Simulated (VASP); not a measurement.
# MoH2Cl2O3 (P1) in VASP: single point with PBE+U

Aim: the single point of MoH2Cl2O3 with PBE+U.

Program: VASP 6.6.1. These are calculated values, not measurements. Logs are shortened: lines on timing, memory, paths and dates and some standing lists are left out, and cuts for length are marked.

## (1) The structure

The typed cell holds 16 atoms: a = 8.877 Å, b = 3.925 Å, c = 7.246 Å, α = 89.00°, β = 88.19°, γ = 91.15°.

The cell was built by a generator and needn't be a form met in nature.

## (2) Single point, PBE+U

INCAR reads:

```
SYSTEM = MoH2Cl2O3
PREC     = Accurate       ! precision mode
ENCUT    = 520            ! plane-wave cutoff, eV
EDIFF    = 1E-6           ! SCF threshold, eV
ISMEAR   = -1             ! smearing method
SIGMA    = 0.1            ! smearing width, eV
LREAL    = Auto         
LASPH    = .True.         ! aspherical terms in the spheres
NELM     = 150            ! most SCF steps
ALGO     = Fast           ! electronic algorithm
ISIF     = 2              ! what is computed and relaxed
LWAVE    = .False.        ! write WAVECAR
LCHARG   = .False.        ! write CHGCAR
LMAXMIX  = 4              ! l up to which the mixer works
LDAU     = .True.         ! DFT+U
LDAUTYPE = 2            
LDAUL    = -1 -1 -1 2     ! shell
LDAUU    = 0 0 0 3.1      ! U, eV
LDAUJ    = 0 0 0 0      
LDAUPRINT= 1            
GGA      = PE             ! functional
NBANDS   = 62             ! bands
```

KPOINTS reads:

```
Automatic mesh
0
Gamma
  2 5 3
  0.5 0 0
```

POSCAR reads:

```
MoH2Cl2O3
1.0
    8.8750940000     -0.0916020000      0.1467640000
   -0.0386060000      3.9246570000      0.0350990000
    0.1099220000      0.0623750000      7.2445690000
H Cl O Mo
4 4 6 2
Direct
    0.1275240000      0.2049170000      0.0283020000
    0.3780470000      0.7716980000      0.5472090000
    0.8836100000      0.2095010000      0.0364830000
    0.6158930000      0.7864090000      0.5332330000
    0.2530990000      0.2336340000      0.1869430000
    0.2525400000      0.7616100000      0.6917490000
    0.7473630000      0.2296840000      0.1842670000
    0.7523240000      0.7648710000      0.7029080000
    0.9963410000      0.7631800000      0.2131380000
    0.5053060000      0.2329820000      0.7160100000
    0.9982700000      0.2696160000      0.4792110000
    0.5059890000      0.7411610000      0.9827890000
    0.0175550000      0.2450270000      0.9245100000
    0.4988010000      0.7322090000      0.4302180000
    0.9970650000      0.3193160000      0.2335170000
    0.4930560000      0.6749550000      0.7537540000
```

Potentials or basis: VASP PAW PBE potentials, release 64 (H, Cl, O, Mo_sv).

Launch:

```console
> cat potpaw_PBE.64/H/POTCAR potpaw_PBE.64/Cl/POTCAR potpaw_PBE.64/O/POTCAR potpaw_PBE.64/Mo_sv/POTCAR > POTCAR
> mpirun -np 1 vasp_std > vasp.out
```

OUTCAR:

```text
SYSTEM = MoH2Cl2O3
   PREC = Accurate
   ENCUT = 520
   EDIFF = 1E-6
   ISMEAR = -1
   LREAL = Auto
   LASPH = .True.
   NELM = 150
   ISIF = 2
   GGA = PE

 ion  position               nearest neighbor table
   1  0.128  0.205  0.028-  13 1.26   5 1.63  15 1.92
   2  0.378  0.772  0.547-  14 1.36   6 1.50  16 1.88
   3  0.884  0.210  0.036-  13 1.42   7 1.59  15 1.83
   4  0.616  0.786  0.533-  14 1.31   8 1.75  16 1.94
   5  0.253  0.234  0.187-   1 1.63  15 2.32
   6  0.253  0.762  0.692-   2 1.50  16 2.23
   7  0.747  0.230  0.184-   3 1.59  15 2.28
   8  0.752  0.765  0.703-   4 1.75  16 2.34
   9  0.996  0.763  0.213-  15 1.75  15 2.19
  10  0.505  0.233  0.716-  16 1.77  16 2.20
  11  0.998  0.270  0.479-  15 1.79
  12  0.506  0.741  0.983-  16 1.69
  13  0.018  0.245  0.925-   1 1.26   3 1.42  15 2.26
  14  0.499  0.732  0.430-   4 1.31   2 1.36  16 2.35
  15  0.997  0.319  0.234-   9 1.75  11 1.79   3 1.83   1 1.92   9 2.19  13 2.26   7 2.28   5 2.32

  16  0.493  0.675  0.754-  12 1.69  10 1.77   2 1.88   4 1.94  10 2.20   6 2.23   8 2.34  14 2.35

  LATTYP: Found a triclinic cell.
 ALAT       =    10.7750503034
 B/A-ratio  =     0.3642677948
 C/A-ratio  =     1.5992145265
 COS(alpha) =     0.0043274119
 COS(beta)  =     0.5796147609
 COS(gamma) =     0.7402359734

  Lattice vectors:

 A1 = (  -0.0327100000,  -7.9116890000,  -7.3147670000)
 A2 = (   0.0386060000,  -3.9246570000,  -0.0350990000)
 A3 = (  -9.0949380000,  -0.0331480000, -14.6359020000)

Analysis of symmetry for initial positions (statically):
=====================================================================
 Subroutine PRICEL returns:
 Original cell was already a primitive cell.

 Routine SETGRP: Setting up the symmetry group for a
 triclinic supercell.

 Subroutine GETGRP returns: Found  1 space group operations
 (whereof  1 operations were pure point group operations)
 out of a pool of  2 trial point group operations.

The static configuration has the point symmetry C_1 .

Analysis of symmetry for dynamics (positions and initial velocities):
=====================================================================
 Subroutine PRICEL returns:
 Original cell was already a primitive cell.

 Routine SETGRP: Setting up the symmetry group for a
 triclinic supercell.

 Subroutine GETGRP returns: Found  1 space group operations
 (whereof  1 operations were pure point group operations)
 out of a pool of  2 trial point group operations.

The dynamic configuration has the point symmetry C_1 .

 Subroutine INISYM returns: Found  1 space group operations
 (whereof  1 operations are pure point group operations),
 and found     1 'primitive' translations

----------------------------------------------------------------------------------------

                                     Primitive cell

  volume of cell :     252.2316

  direct lattice vectors                    reciprocal lattice vectors
     8.875094000 -0.091602000  0.146764000     0.112714907  0.001124134 -0.001719904
    -0.038606000  3.924657000  0.035099000     0.002667277  0.254845559 -0.002234665
     0.109922000  0.062375000  7.244569000    -0.002296356 -0.001257467  0.138080106

  length of vectors
     8.876780053  3.925003813  7.245671362     0.112733633  0.254869314  0.138104924

  position of ions in fractional coordinates (direct lattice)
     0.127524000  0.204917000  0.028302000
     0.378047000  0.771698000  0.547209000
     0.883610000  0.209501000  0.036483000
     0.615893000  0.786409000  0.533233000
[... 141 lines left out ...]

  0.3007  0.0030  0.0014 -0.0014  0.0026
  0.0030  0.3533 -0.0118  0.0006  0.0093
  0.0014 -0.0118  0.4962  0.0068  0.0174
 -0.0014  0.0006  0.0068  0.3328  0.0021
  0.0026  0.0093  0.0174  0.0021  0.4332

spin component  2

  0.3007  0.0030  0.0014 -0.0014  0.0026
  0.0030  0.3533 -0.0118  0.0006  0.0093
  0.0014 -0.0118  0.4962  0.0068  0.0174
 -0.0014  0.0006  0.0068  0.3328  0.0021
  0.0026  0.0093  0.0174  0.0021  0.4332

 occupancies and eigenvectors

  o =  0.3004  v =  0.9972 -0.0564 -0.0109  0.0463 -0.0151  0.0000  0.0000  0.0000  0.0000  0.0000      0.0000  0.0000  0.0000  0.0000  0.0000  0.0000  0.0000  0.0000  0.0000  0.0000
  o =  0.3004  v =  0.0000  0.0000  0.0000  0.0000  0.0000  0.9972 -0.0564 -0.0109  0.0463 -0.0151      0.0000  0.0000  0.0000  0.0000  0.0000  0.0000  0.0000  0.0000  0.0000  0.0000
  o =  0.3326  v = -0.0492 -0.0415 -0.0431  0.9970 -0.0080  0.0000  0.0000  0.0000  0.0000  0.0000      0.0000  0.0000  0.0000  0.0000  0.0000  0.0000  0.0000  0.0000  0.0000  0.0000
  o =  0.3326  v =  0.0000  0.0000  0.0000  0.0000  0.0000 -0.0492 -0.0415 -0.0431  0.9970 -0.0080      0.0000  0.0000  0.0000  0.0000  0.0000  0.0000  0.0000  0.0000  0.0000  0.0000
  o =  0.3511  v = -0.0525 -0.9841 -0.0935 -0.0465  0.1340  0.0000  0.0000  0.0000  0.0000  0.0000      0.0000  0.0000  0.0000  0.0000  0.0000  0.0000  0.0000  0.0000  0.0000  0.0000
  o =  0.3511  v =  0.0000  0.0000  0.0000  0.0000  0.0000 -0.0525 -0.9841 -0.0935 -0.0465  0.1340      0.0000  0.0000  0.0000  0.0000  0.0000  0.0000  0.0000  0.0000  0.0000  0.0000
  o =  0.4306  v = -0.0203 -0.1513  0.2290 -0.0051 -0.9614  0.0000  0.0000  0.0000  0.0000  0.0000      0.0000  0.0000  0.0000  0.0000  0.0000  0.0000  0.0000  0.0000  0.0000  0.0000
  o =  0.4306  v =  0.0000  0.0000  0.0000  0.0000  0.0000 -0.0203 -0.1513  0.2290 -0.0051 -0.9614      0.0000  0.0000  0.0000  0.0000  0.0000  0.0000  0.0000  0.0000  0.0000  0.0000
  o =  0.5016  v =  0.0000  0.0000  0.0000  0.0000  0.0000 -0.0088  0.0617 -0.9679 -0.0416 -0.2399      0.0000  0.0000  0.0000  0.0000  0.0000  0.0000  0.0000  0.0000  0.0000  0.0000
  o =  0.5016  v = -0.0088  0.0617 -0.9679 -0.0416 -0.2399  0.0000  0.0000  0.0000  0.0000  0.0000      0.0000  0.0000  0.0000  0.0000  0.0000  0.0000  0.0000  0.0000  0.0000  0.0000

atom =  16  type =  4  l = 2

 onsite density matrix

spin component  1

  0.3027  0.0075  0.0084  0.0068  0.0078
  0.0075  0.3682  0.0280  0.0051 -0.0228
  0.0084  0.0280  0.5288  0.0225  0.0099
  0.0068  0.0051  0.0225  0.3406  0.0046
  0.0078 -0.0228  0.0099  0.0046  0.4296

spin component  2

  0.3027  0.0075  0.0084  0.0068  0.0078
  0.0075  0.3682  0.0280  0.0051 -0.0228
  0.0084  0.0280  0.5288  0.0225  0.0099
  0.0068  0.0051  0.0225  0.3406  0.0046
  0.0078 -0.0228  0.0099  0.0046  0.4296

 occupancies and eigenvectors

  o =  0.3002  v =  0.9800 -0.1208 -0.0044 -0.1392 -0.0748  0.0000  0.0000  0.0000  0.0000  0.0000      0.0000  0.0000  0.0000  0.0000  0.0000  0.0000  0.0000  0.0000  0.0000  0.0000
  o =  0.3002  v =  0.0000  0.0000  0.0000  0.0000  0.0000  0.9800 -0.1208 -0.0044 -0.1392 -0.0748      0.0000  0.0000  0.0000  0.0000  0.0000  0.0000  0.0000  0.0000  0.0000  0.0000
  o =  0.3380  v = -0.1084  0.1778  0.0881 -0.9697  0.0922  0.0000  0.0000  0.0000  0.0000  0.0000      0.0000  0.0000  0.0000  0.0000  0.0000  0.0000  0.0000  0.0000  0.0000  0.0000
  o =  0.3380  v =  0.0000  0.0000  0.0000  0.0000  0.0000 -0.1084  0.1778  0.0881 -0.9697  0.0922      0.0000  0.0000  0.0000  0.0000  0.0000  0.0000  0.0000  0.0000  0.0000  0.0000
  o =  0.3572  v = -0.1560 -0.9111  0.1939 -0.1593 -0.2873  0.0000  0.0000  0.0000  0.0000  0.0000      0.0000  0.0000  0.0000  0.0000  0.0000  0.0000  0.0000  0.0000  0.0000  0.0000
  o =  0.3572  v =  0.0000  0.0000  0.0000  0.0000  0.0000 -0.1560 -0.9111  0.1939 -0.1593 -0.2873      0.0000  0.0000  0.0000  0.0000  0.0000  0.0000  0.0000  0.0000  0.0000  0.0000
  o =  0.4374  v =  0.0375 -0.3137 -0.0167  0.0270  0.9483  0.0000  0.0000  0.0000  0.0000  0.0000      0.0000  0.0000  0.0000  0.0000  0.0000  0.0000  0.0000  0.0000  0.0000  0.0000
  o =  0.4374  v =  0.0000  0.0000  0.0000  0.0000  0.0000  0.0375 -0.3137 -0.0167  0.0270  0.9483      0.0000  0.0000  0.0000  0.0000  0.0000  0.0000  0.0000  0.0000  0.0000  0.0000
  o =  0.5372  v =  0.0000  0.0000  0.0000  0.0000  0.0000 -0.0458 -0.1589 -0.9769 -0.1189 -0.0646      0.0000  0.0000  0.0000  0.0000  0.0000  0.0000  0.0000  0.0000  0.0000  0.0000
  o =  0.5372  v = -0.0458 -0.1589 -0.9769 -0.1189 -0.0646  0.0000  0.0000  0.0000  0.0000  0.0000      0.0000  0.0000  0.0000  0.0000  0.0000  0.0000  0.0000  0.0000  0.0000  0.0000

 number of electron      95.9999991 magnetization

 Free energy of the ion-electron system (eV)
  ---------------------------------------------------
  ext. energy  EPLUGINS =         0.00000000
  ---------------------------------------------------
  free energy    TOTEN  =       -77.64781493 eV

  energy without entropy =      -77.64547302  energy(sigma->0) =      -77.64664398

 E-fermi :   1.2533     XC(G=0):  -8.5005

 val. band max:        0.5760771359   @ k =   0.2500   0.0000   0.0000
 cond. band min:       1.8599296104   @ k =   0.2500  -0.0000   0.3333
 fundamental gap:      1.2838524745
 Fermi energy:         1.2533022520

 k-point     1 :       0.2500    0.0000    0.0000
  band No.  band energies     occupation
      1     -62.0716      2.00000
      2     -62.0614      2.00000
      3     -36.4434      2.00000
      4     -36.3397      2.00000
      5     -36.2648      2.00000
      6     -36.2552      2.00000
[... 934 lines left out ...]
     59       6.9962      0.00000
     60       7.3461      0.00000
 [bands above 60 left out]

------------------------ aborting loop because EDIFF is reached ----------------------------------------

  FORCE on cell =-STRESS in cart. coord.  units (eV):
  Direction    XX          YY          ZZ          XY          YZ          ZX
  --------------------------------------------------------------------------------------
  -------------------------------------------------------------------------------------
  Total        8.7514992      3.8455182     -0.8482552      0.1969013     -1.2004630      0.3104180
  in kB       55.5896037     24.4267672     -5.3881247      1.2507191     -7.6253520      1.9717781
  external PRESSURE =      24.8760821 kB  Pullay stress =       0.0000000 kB

 VOLUME and BASIS-vectors are now :
 -----------------------------------------------------------------------------
  energy-cutoff  :      520.00
  volume of cell :      252.23
      direct lattice vectors                 reciprocal lattice vectors
     8.875094000 -0.091602000  0.146764000     0.112714907  0.001124134 -0.001719904
    -0.038606000  3.924657000  0.035099000     0.002667277  0.254845559 -0.002234665
     0.109922000  0.062375000  7.244569000    -0.002296356 -0.001257467  0.138080106

 POSITION                                       TOTAL-FORCE (eV/Angst)
 -----------------------------------------------------------------------------------
      1.12699      0.79431      0.23094        -1.442081     -0.106936     -3.455027
      3.38556      3.02815      4.04686         1.569880      0.129925     -4.145806
      7.83804      0.74355      0.40134         0.782547     -0.380547     -3.502145
      5.49436      3.06323      3.98104        -1.774600     -0.235908     -3.448318
      2.25781      0.90541      1.39967         1.227102     -0.068373      0.385872
      2.28795      3.00907      5.07522        -2.993759      0.252918      0.552802
[... 8 lines left out ...]
      8.86239      1.17644      1.84927         1.047867      1.015881      5.704701
      4.43272      2.65082      5.55668         2.577832     -1.169022      1.611770
 -----------------------------------------------------------------------------------
    total drift:                                0.007954     -0.003277      0.001277

  FREE ENERGIE OF THE ION-ELECTRON SYSTEM (eV)
  ---------------------------------------------------
  free  energy   TOTEN  =       -77.6478149343 eV

  energy  without entropy=      -77.6454730169  energy(sigma->0) =      -77.64664398
```

Run time: 3.6 min. Hardware: 1 thread of AMD EPYC 9R14 (Zen 4), shared host; peak memory 0.39 GiB.

Results:

```yaml
Free_energy: -77.6478 eV
Pressure: 2.5 GPa
Largest_force: 5.888 eV/Å
Band_gap_on_the_k_mesh: 1.28 eV, indirect (least direct gap 1.29 eV)
```

Forces in eV/Å, atoms in the order of the input:
```
H   -1.442 -0.107 -3.455
H    1.570  0.130 -4.146
H    0.783 -0.381 -3.502
H   -1.775 -0.236 -3.448
Cl   1.227 -0.068  0.386
Cl  -2.994  0.253  0.553
Cl  -1.338 -0.235 -0.203
Cl   0.613  0.194 -0.296
O   -0.026  0.099  0.064
O   -0.566  0.100  0.770
O   -0.057  0.057 -2.977
O   -0.393 -0.291  0.371
O   -0.187 -0.390  4.098
O    0.959  1.027  4.469
Mo   1.048  1.016  5.705
Mo   2.578 -1.169  1.612
```

Eigenvalues of the final occupation matrices:
```
     site  spin  trace               eigenvalues
site 15 d     1   1.92  0.30 0.33 0.35 0.43 0.50
site 15 d     2   1.92  0.30 0.33 0.35 0.43 0.50
site 16 d     1   1.97  0.30 0.34 0.36 0.44 0.54
site 16 d     2   1.97  0.30 0.34 0.36 0.44 0.54
```

Caveat: forces of over 1 eV/Å show positions far from the minimum, so gaps and moduli don't describe the material at rest. A k mesh can miss the band edges.
